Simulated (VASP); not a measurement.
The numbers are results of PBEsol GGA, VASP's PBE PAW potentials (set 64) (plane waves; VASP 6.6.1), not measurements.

The input files of a VASP run:

**KPOINTS**
```
Automatic
0
G
 11 11 11
0 0 0
```

**POSCAR**
```
HgTe
1
    0.0000000000     2.9969839655     2.9969839655
    2.9969839655     0.0000000000     2.9969839655
    2.9969839655     2.9969839655     0.0000000000
Hg Te
1 1
Direct
  0.0000000000   0.0000000000   0.0000000000
  0.2500000000   0.2500000000   0.2500000000
```

### INCAR
```
! general
SYSTEM =HgTe
PREC   =Accurate
ENCUT  =500
LREAL  =.FALSE.
LASPH  =.TRUE.

! electronic loop
EDIFF  =1E-6
NELM   =100
ALGO   =Normal
LMAXMIX=6

! smearing
ISMEAR =1
SIGMA  =0.1

! functional
GGA    =PS

! ions
IBRION =2
NSW    =40
ISIF   =3
EDIFFG =-0.02
PSTRESS=200

! output
LWAVE  =.FALSE.
LCHARG =.FALSE.
```

POTCAR, in this order: Hg Te (PBE.64 set). Program: vasp_std.

What VASP printed:

File OUTCAR:
```
 ion  position               nearest neighbor table
   1  0.000  0.000  0.000-   2 2.60   2 2.60   2 2.60   2 2.60
   2  0.250  0.250  0.250-   1 2.60   1 2.60   1 2.60   1 2.60
  LATTYP: Found a face centered cubic cell.
 ALAT       =     5.9939679310
 Subroutine PRICEL returns:
 Original cell was already a primitive cell.
 Subroutine GETGRP returns: Found 24 space group operations
The static configuration has the point symmetry T_d .
The dynamic configuration has the point symmetry T_d .
 Subroutine INISYM returns: Found 24 space group operations
 Subroutine IBZKPT returns following result:
 Found     56 irreducible k-points:

 Following reciprocal coordinates:
            Coordinates               Weight
  0.000000  0.000000  0.000000      1.000000
  0.090909  0.000000  0.000000      8.000000
  0.181818  0.000000  0.000000      8.000000
  0.272727  0.000000  0.000000      8.000000
  0.363636  0.000000  0.000000      8.000000
  0.454545  0.000000  0.000000      8.000000
  0.090909  0.090909  0.000000      6.000000
  0.181818  0.090909  0.000000     24.000000
  0.272727  0.090909  0.000000     24.000000
  0.363636  0.090909  0.000000     24.000000
  0.454545  0.090909  0.000000     24.000000
 -0.454545  0.090909  0.000000     24.000000
 -0.363636  0.090909  0.000000     24.000000
 -0.272727  0.090909  0.000000     24.000000
 -0.181818  0.090909  0.000000     24.000000
 -0.090909  0.090909  0.000000     12.000000
  0.181818  0.181818  0.000000      6.000000
  0.272727  0.181818  0.000000     24.000000
  0.363636  0.181818  0.000000     24.000000
  0.454545  0.181818  0.000000     24.000000
 -0.454545  0.181818  0.000000     24.000000
 -0.363636  0.181818  0.000000     24.000000
 -0.272727  0.181818  0.000000     24.000000
 -0.181818  0.181818  0.000000     12.000000
  0.272727  0.272727  0.000000      6.000000
  0.363636  0.272727  0.000000     24.000000
  0.454545  0.272727  0.000000     24.000000
 -0.454545  0.272727  0.000000     24.000000
 -0.363636  0.272727  0.000000     24.000000
 -0.272727  0.272727  0.000000     12.000000
  0.363636  0.363636  0.000000      6.000000
  0.454545  0.363636  0.000000     24.000000
 -0.454545  0.363636  0.000000     24.000000
 -0.363636  0.363636  0.000000     12.000000
  0.454545  0.454545  0.000000      6.000000
 -0.454545  0.454545  0.000000     12.000000
  0.272727  0.181818  0.090909     24.000000
  0.363636  0.181818  0.090909     48.000000
  0.454545  0.181818  0.090909     48.000000
 -0.454545  0.181818  0.090909     48.000000
   k-points           NKPTS =     56   k-points in BZ     NKDIM =     56   number of bands    NBANDS=     13
   number of dos      NEDOS =    301   number of ions     NIONS =      2
   total plane-waves  NPLWV =  32768
   dimension x,y,z NGX =    32 NGY =   32 NGZ =   32
   dimension x,y,z NGXF=    64 NGYF=   64 NGZF=   64
   ions per type =               1   1
   PREC   = accura    normal or accurate (medium, high low for compatibility)
   ISTART =      0    job   : 0-new  1-cont  2-samecut
   ICHARG =      2    charge: 1-file 2-atom 10-const
   ISPIN  =      1    spin polarized calculation?
   LNONCOLLINEAR =      F non collinear calculations
   LSORBIT =      F    spin-orbit coupling
   INIWAV =      1    electr: 0-lowe 1-rand  2-diag
   ENCUT  =  500.0 eV  36.75 Ry    6.06 a.u.   7.73  7.73  7.73*2*pi/ulx,y,z
   NELM   =    100;   NELMIN=  2; NELMDL= -5     # of ELM steps
   EDIFF  = 0.1E-05   stopping-criterion for ELM
   LREAL  =      F    real-space projection
   NLSPLINE    = F    spline interpolate recip. space projectors
   LMAXMIX     =    6 max onsite mixed and CHGCAR
...
```

OSZICAR:
```
       N       E                     dE             d eps       ncg     rms          rms(c)
DAV:   1     0.109652305104E+03    0.10965E+03   -0.83162E+03  1464   0.119E+03
DAV:   2    -0.132534450245E-01   -0.10967E+03   -0.10511E+03  1586   0.278E+02
DAV:   3    -0.389965938037E+01   -0.38864E+01   -0.38710E+01  1806   0.542E+01
DAV:   4    -0.393417663619E+01   -0.34517E-01   -0.34511E-01  1956   0.477E+00
DAV:   5    -0.393435498185E+01   -0.17835E-03   -0.17835E-03  1761   0.269E-01    0.132E+01
DAV:   6    -0.365514988339E+01    0.27921E+00   -0.64660E-01  1716   0.132E+01    0.957E+00
DAV:   7    -0.363368186361E+01    0.21468E-01   -0.18026E-01  1654   0.375E+00    0.260E+00
DAV:   8    -0.363029911584E+01    0.33827E-02   -0.23543E-02  1546   0.225E+00    0.905E-01
DAV:   9    -0.363006916233E+01    0.22995E-03   -0.12769E-03  1611   0.402E-01    0.260E-01
DAV:  10    -0.363006280499E+01    0.63573E-05   -0.11631E-04  1709   0.106E-01    0.607E-02
DAV:  11    -0.363006795561E+01   -0.51506E-05   -0.26470E-05  1689   0.610E-02    0.382E-02
DAV:  12    -0.363006633199E+01    0.16236E-05   -0.47357E-06  1596   0.294E-02    0.824E-03
DAV:  13    -0.363006633853E+01   -0.65377E-08   -0.10637E-06  1071   0.710E-03
   1 F= 0.30904504E+01 E0= 0.30904342E+01  d E =0.309045E+01
```

File OUTCAR:
```
------------------------ aborting loop because EDIFF is reached ----------------------------------------
  FORCE on cell =-STRESS in cart. coord.  units (eV):
  Direction    XX          YY          ZZ          XY          YZ          ZX
  --------------------------------------------------------------------------------------
  Total        6.7469985      6.7469985      6.7469985      0.0000000      0.0000000      0.0000000
  in kB      200.7880875    200.7880875    200.7880875      0.0000000      0.0000000      0.0000000
  external PRESSURE =       0.7880875 kB  Pullay stress =     200.0000000 kB
  volume of cell :       53.84
      direct lattice vectors                 reciprocal lattice vectors
     0.000000000  2.996983966  2.996983966    -0.166834393  0.166834393  0.166834393
     2.996983966  0.000000000  2.996983966     0.166834393 -0.166834393  0.166834393
     2.996983966  2.996983966  0.000000000     0.166834393  0.166834393 -0.166834393
 POSITION                                       TOTAL-FORCE (eV/Angst)
 -----------------------------------------------------------------------------------
      0.00000      0.00000      0.00000         0.000000      0.000000      0.000000
      1.49849      1.49849      1.49849        -0.000000     -0.000000     -0.000000
 -----------------------------------------------------------------------------------
    total drift:                               -0.000000     -0.000000     -0.000000
  FREE ENERGIE OF THE ION-ELECTRON SYSTEM (eV)
  ---------------------------------------------------
  free  energy   TOTEN  =        -3.6300663385 eV

  energy  without entropy=       -3.6301149602  energy(sigma->0) =       -3.63008255
  enthalpy is  TOTEN    =         3.0904503996 eV   P V=        6.7205167381

 reached required accuracy - stopping structural energy minimisation
```
(Selected blocks of OUTCAR.)

The compound is HgTe in the zinc blende structure. It was relaxed first under an external pressure of 20 GPa. Real HgTe leaves this structure at much lower pressure, so the cell is a hypothetical one, held in zinc blende by its symmetry.
